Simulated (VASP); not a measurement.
A run of VASP 6.6.1:

File INCAR:

```
SYSTEM = PrS
  PREC = Accurate
  ENCUT = 520
  EDIFF = 1E-7
  ISMEAR = 0
  SIGMA = 0.05
  LREAL = .False.
  LASPH = .True.
  NELM = 150
  ALGO = Normal
  ISIF = 2
  LWAVE = .False.
  LCHARG = .True.
  ISPIN = 2
  MAGMOM = 2.39 2.39 -0.03 -0.03
  LORBIT = 11
  LMAXMIX = 6
  LDAU = .True.
  LDAUTYPE = 2
  LDAUL = 3 -1
  LDAUU = 1 0
  LDAUJ = 0 0
  LDAUPRINT = 1
  GGA = PE
  LELF = .True.
  LVHAR = .True.
  NBANDS = 31
```

File KPOINTS:

```
regular mesh
0
Gamma
  6 6 6
  0 0 0
```

The input POSCAR:

```
PrS
1.0
    0.0000000000      2.8699998800      2.8699998800
    2.8699998800      0.0000000000      2.8699998800
    5.7399997600      5.7399997600      0.0000000000
Pr S
2 2
Direct
    0.5000000000      0.5000000000      0.2500000000
    0.5000000000      0.5000000000      0.7500000000
    0.0000000000      0.0000000000      0.0000000000
    0.0000000000      0.0000000000      0.5000000000
```

Potentials or basis: VASP PAW PBE potentials, release 64 (Pr, S).

The run is started by

```console
$ cat potpaw_PBE.64/Pr/POTCAR potpaw_PBE.64/S/POTCAR > POTCAR
$ mpirun -np 1 vasp_std > vasp.out
```

Hardware: 1 thread of Intel(R) Xeon(R) 6975P-C (Granite Rapids), with other jobs on the host.

Q: Estimate the wall time of this run.

A: Wall time 5.8 min on 1 thread of Intel(R) Xeon(R) 6975P-C (Granite Rapids), with other jobs on the host, peak memory 0.37 GiB. Counts: scf iterations 44, k points 32.
